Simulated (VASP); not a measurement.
Data:

```
CELL_PARAMETERS angstrom
      0.00000     2.95473     2.95473
      2.95473     0.00000     2.95473
      2.95473     2.95473     0.00000
ATOMIC_POSITIONS crystal
  Sr 0.00000 0.00000 0.00000
```

Computed with PBEsol GGA, VASP's PBE PAW potentials (set 64) (plane waves; VASP). Numerical set-up: 500 eV cut-off, 8×8×8 Γ-centred mesh, Gaussian smearing of 0.050 eV, potentials Sr_sv.

Energy and stress use the plane-wave basis of the starting cell.

**Question.** The ions, cell shape and volume at an external pressure of 5.0 GPa are relaxed. Which structure does the run end with?

**Answer.** 
```
CELL_PARAMETERS angstrom
      0.00000     2.71867     2.71867
      2.71867     0.00000     2.71867
      2.71867     2.71867     0.00000
ATOMIC_POSITIONS crystal
  Sr 0.00000 0.00000 0.00000
```
Space group Fm-3m (225), at a tolerance of 0.03 Å.

**Question.** How do energy and volume change from the first to the last step?

**Answer.** The energy (σ→0) changes by +147.9 meV/atom and the volume by -22.1 %, in 3 ionic steps.

```json
[
 {"step": "1", "E(σ→0) (eV)": "-1.8458", "max force (eV/Å)": "0.000", "pressure (GPa)": "0.03", "volume (Å³)": "51.59"},
 {"step": "2", "E(σ→0) (eV)": "-1.7087", "max force (eV/Å)": "0.000", "pressure (GPa)": "4.74", "volume (Å³)": "40.54"},
 {"step": "3", "E(σ→0) (eV)": "-1.6980", "max force (eV/Å)": "0.000", "pressure (GPa)": "4.98", "volume (Å³)": "40.19"}
]
```

The compound is Sr in the fcc structure. This run relaxes it under an external pressure of 5 GPa. Symmetry was kept, so distortions that lower it aren't found.
